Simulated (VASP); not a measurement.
# TbO2 (Fm-3m) in VASP: single point with r2SCAN+U

Aim: the single point of TbO2 with r2SCAN+U.

Program: VASP 6.6.1. These are calculated values, not measurements. Logs are shortened: lines on timing, memory, paths and dates and some standing lists are left out, and cuts for length are marked.

**1. The cell of the first run**

Symmetry: Fm-3m, No. 225, cubic system. Conventional cell: a = 5.245 Å, b = 5.245 Å, c = 5.245 Å, α = 90.00°, β = 90.00°, γ = 90.00°. Within 3.0 Å of Tb (site symmetry m-3m) lie 8 O at 2.27 Å. Within 3.0 Å of O (site symmetry -43m) lie 4 Tb at 2.27 Å and 6 O at 2.62 Å.

**2. Single point, r2SCAN+U, collinear spin, ferromagnetic start**

POSCAR

```
TbO2
1.0
    0.0000000000      2.6224247100      2.6224247100
    2.6224247100      0.0000000000      2.6224247100
    2.6224247100      2.6224247100      0.0000000000
Tb O
1 2
Direct
    0.0000000000      0.0000000000      0.0000000000
    0.2500000000      0.2500000000      0.2500000000
    0.7500000000      0.7500000000      0.7500000000
```

INCAR.step1

```
SYSTEM = TbO2
ALGO = Normal
EDIFF = 1E-5
ENCUT = 800
GGA = PE
GGA_COMPAT = .FALSE.
ISMEAR = -1
ISPIN = 2
LASPH = .TRUE.
LCHARG = .FALSE.
LDAU = .TRUE.
LDAUJ = 0 0
LDAUL = 3 -1
LDAUTYPE = 2
LDAUU = 2.22 0
LMAXMIX = 6
LREAL = .FALSE.
LWAVE = .TRUE.
MAGMOM = 7 0 0
NBANDS = 26
NELM = 200
PREC = Accurate
SIGMA = 0.1
```

INCAR.step2

```
SYSTEM = TbO2
ALGO = Normal
EDIFF = 1E-6
ENCUT = 800
GGA_COMPAT = .FALSE.
ISIF = 2
ISMEAR = -1
ISPIN = 2
ISTART = 1
LASPH = .TRUE.
LCHARG = .FALSE.
LDAU = .TRUE.
LDAUJ = 0 0
LDAUL = 3 -1
LDAUPRINT = 1
LDAUTYPE = 2
LDAUU = 2.22 0
LMAXMIX = 6
LMIXTAU = .TRUE.
LORBIT = 11
LREAL = .FALSE.
LWAVE = .FALSE.
MAGMOM = 7 0 0
METAGGA = R2SCAN
NBANDS = 26
NELM = 200
PREC = Accurate
SIGMA = 0.1
```

KPOINTS

```
k-points
0
G
  8 8 8
  0 0 0
```

Potentials or basis: VASP PAW PBE potentials, release 64 (Tb, O).

The run is started by

```bash
$ cat potpaw_PBE.64/Tb/POTCAR potpaw_PBE.64/O/POTCAR > POTCAR
$ cp INCAR.step1 INCAR
$ mpirun -np 1 vasp_std > vasp.out
$ cp INCAR.step2 INCAR
$ mpirun -np 1 vasp_std > vasp.out
```

OUTCAR:

```text
SYSTEM = TbO2
   EDIFF = 1E-6
   ENCUT = 800
   ISIF = 2
   ISMEAR = -1
   ISPIN = 2
   ISTART = 1
   LASPH = .TRUE.
   LORBIT = 11
   LREAL = .FALSE.
   METAGGA = R2SCAN
   NELM = 200
   PREC = Accurate

 ion  position               nearest neighbor table
   1  0.000  0.000  0.000-   3 2.27   3 2.27   3 2.27   2 2.27   2 2.27   2 2.27   3 2.27   2 2.27

   2  0.250  0.250  0.250-   1 2.27   1 2.27   1 2.27   1 2.27
   3  0.750  0.750  0.750-   1 2.27   1 2.27   1 2.27   1 2.27

  LATTYP: Found a face centered cubic cell.
 ALAT       =     5.2448494200

  Lattice vectors:

 A1 = (   0.0000000000,   2.6224247100,   2.6224247100)
 A2 = (   2.6224247100,   0.0000000000,   2.6224247100)
 A3 = (   2.6224247100,   2.6224247100,   0.0000000000)

Analysis of symmetry for initial positions (statically):
=====================================================================
 Subroutine PRICEL returns:
 Original cell was already a primitive cell.

 Routine SETGRP: Setting up the symmetry group for a
 face centered cubic supercell.

 Subroutine GETGRP returns: Found 48 space group operations
 (whereof 48 operations were pure point group operations)
 out of a pool of 48 trial point group operations.

The static configuration has the point symmetry O_h .

Analysis of symmetry for dynamics (positions and initial velocities):
=====================================================================
 Subroutine PRICEL returns:
 Original cell was already a primitive cell.

 Routine SETGRP: Setting up the symmetry group for a
 face centered cubic supercell.

 Subroutine GETGRP returns: Found 48 space group operations
 (whereof 48 operations were pure point group operations)
 out of a pool of 48 trial point group operations.

The dynamic configuration has the point symmetry O_h .

Analysis of structural, dynamic, and magnetic symmetry:
=====================================================================
 Subroutine PRICEL returns:
[... 188 lines left out ...]
  o =  0.9988  v =  0.0000  0.0000 -0.0000  0.0000 -0.7906 -0.0000 -0.6124  0.0000  0.0000  0.0000  0.0000  0.0000  0.0000  0.0000      0.0000  0.0000  0.0000  0.0000  0.0000  0.0000  0.0000  0.0000  0.0000  0.0000  0.0000  0.0000  0.0000  0.0000
  o =  1.0004  v =  0.7906  0.0000  0.6124 -0.0000  0.0000 -0.0000 -0.0000  0.0000  0.0000  0.0000  0.0000  0.0000  0.0000  0.0000      0.0000  0.0000  0.0000  0.0000  0.0000  0.0000  0.0000  0.0000  0.0000  0.0000  0.0000  0.0000  0.0000  0.0000
  o =  1.0004  v = -0.0000  0.0000 -0.0000  0.0000  0.6124 -0.0000 -0.7906  0.0000  0.0000  0.0000  0.0000  0.0000  0.0000  0.0000      0.0000  0.0000  0.0000  0.0000  0.0000  0.0000  0.0000  0.0000  0.0000  0.0000  0.0000  0.0000  0.0000  0.0000
  o =  1.0004  v =  0.0000 -0.0000  0.0000  1.0000 -0.0000 -0.0000  0.0000  0.0000  0.0000  0.0000  0.0000  0.0000  0.0000  0.0000      0.0000  0.0000  0.0000  0.0000  0.0000  0.0000  0.0000  0.0000  0.0000  0.0000  0.0000  0.0000  0.0000  0.0000
  o =  1.0148  v =  0.0000 -1.0000  0.0000 -0.0000  0.0000 -0.0000 -0.0000  0.0000  0.0000  0.0000  0.0000  0.0000  0.0000  0.0000      0.0000  0.0000  0.0000  0.0000  0.0000  0.0000  0.0000  0.0000  0.0000  0.0000  0.0000  0.0000  0.0000  0.0000

 number of electron      31.0000002 magnetization       6.9969810

 Free energy of the ion-electron system (eV)
  ---------------------------------------------------
  ext. energy  EPLUGINS =         0.00000000
  ---------------------------------------------------
  free energy    TOTEN  =       -60.50995784 eV

  energy without entropy =      -60.50702397  energy(sigma->0) =      -60.50849091

 E-fermi :   2.8014     XC(G=0): -12.5128

 val. band max:        2.5068380238   @ k =   0.5000   0.5000   0.0000
 cond. band min:       3.2480559348   @ k =   0.0000   0.0000   0.0000
 fundamental gap:      0.7412179109
 Fermi energy:         2.8013865303

 spin component 1

 k-point     1 :       0.0000    0.0000    0.0000
  band No.  band energies     occupation
      1     -45.2141      1.00000
      2     -20.3591      1.00000
      3     -20.3591      1.00000
      4     -20.3591      1.00000
      5     -16.2404      1.00000
      6     -14.3538      1.00000
[... 1385 lines left out ...]
     25      15.0859      0.00000
     26      18.8743      0.00000

 [... further k-points ...]

------------------------ aborting loop because EDIFF is reached ----------------------------------------

  FORCE on cell =-STRESS in cart. coord.  units (eV):
  Direction    XX          YY          ZZ          XY          YZ          ZX
  --------------------------------------------------------------------------------------
  -------------------------------------------------------------------------------------
  Total        0.4894295      0.4894295      0.4894295      0.0000000      0.0000000     -0.0000000
  in kB       21.7401044     21.7401044     21.7401044      0.0000000      0.0000000     -0.0000000
  external PRESSURE =      21.7401044 kB  Pullay stress =       0.0000000 kB

 VOLUME and BASIS-vectors are now :
 -----------------------------------------------------------------------------
  energy-cutoff  :      800.00
  volume of cell :       36.07
      direct lattice vectors                 reciprocal lattice vectors
     0.000000000  2.622424710  2.622424710    -0.190663243  0.190663243  0.190663243
     2.622424710  0.000000000  2.622424710     0.190663243 -0.190663243  0.190663243
     2.622424710  2.622424710  0.000000000     0.190663243  0.190663243 -0.190663243

 POSITION                                       TOTAL-FORCE (eV/Angst)
 -----------------------------------------------------------------------------------
      0.00000      0.00000      0.00000         0.000000     -0.000000     -0.000000
      1.31121      1.31121      1.31121         0.000000     -0.000000     -0.000000
      3.93364      3.93364      3.93364        -0.000000      0.000000      0.000000
 -----------------------------------------------------------------------------------
    total drift:                               -0.000000      0.000000      0.000000

  FREE ENERGIE OF THE ION-ELECTRON SYSTEM (eV)
  ---------------------------------------------------
  free  energy   TOTEN  =       -60.5099578427 eV

  energy  without entropy=      -60.5070239738  energy(sigma->0) =      -60.50849091

 total charge

# of ion       s       p       d       f       tot
--------------------------------------------------
    1        2.054   5.722   0.631   7.581  15.989
    2        1.571   3.510   0.000   0.000   5.081
    3        1.571   3.510   0.000   0.000   5.081
--------------------------------------------------
tot          5.196  12.741   0.631   7.581  26.150

 magnetization (x)

# of ion       s       p       d       f       tot
--------------------------------------------------
    1       -0.014  -0.092   0.025   6.430   6.350
    2        0.005   0.205   0.000   0.000   0.210
    3        0.005   0.205   0.000   0.000   0.210
--------------------------------------------------
tot         -0.004   0.319   0.025   6.430   6.770
```

Run time: 42 min. Hardware: 1 thread of Intel Xeon 8259CL, shared host; peak memory 0.35 GiB.

Results:

* Free energy: -60.5100 eV
* Pressure: 2.2 GPa
* Band gap on the k mesh: 0.74 eV (least direct gap 1.03 eV)
* Net moment: 7.00 μB per cell
* Site moments: Tb +6.35; O +0.21 μB
* Valence electrons inside the program's atomic spheres: Tb 15.99; O 5.08

Eigenvalues of the final occupation matrices:
```tsv
site	spin	trace	eigenvalues
site 1 f	1	7.01	1.00 1.00 1.00 1.00 1.00 1.00 1.01
site 1 f	2	0.58	0.03 0.03 0.03 0.09 0.09 0.09 0.24
```

Caveat: the magnetic or orbital state may not be the lowest; the PAW data sets were made with another functional, which shifts forces and pressure a little; spin-orbit coupling is left out, which moves the levels of the heavy elements.
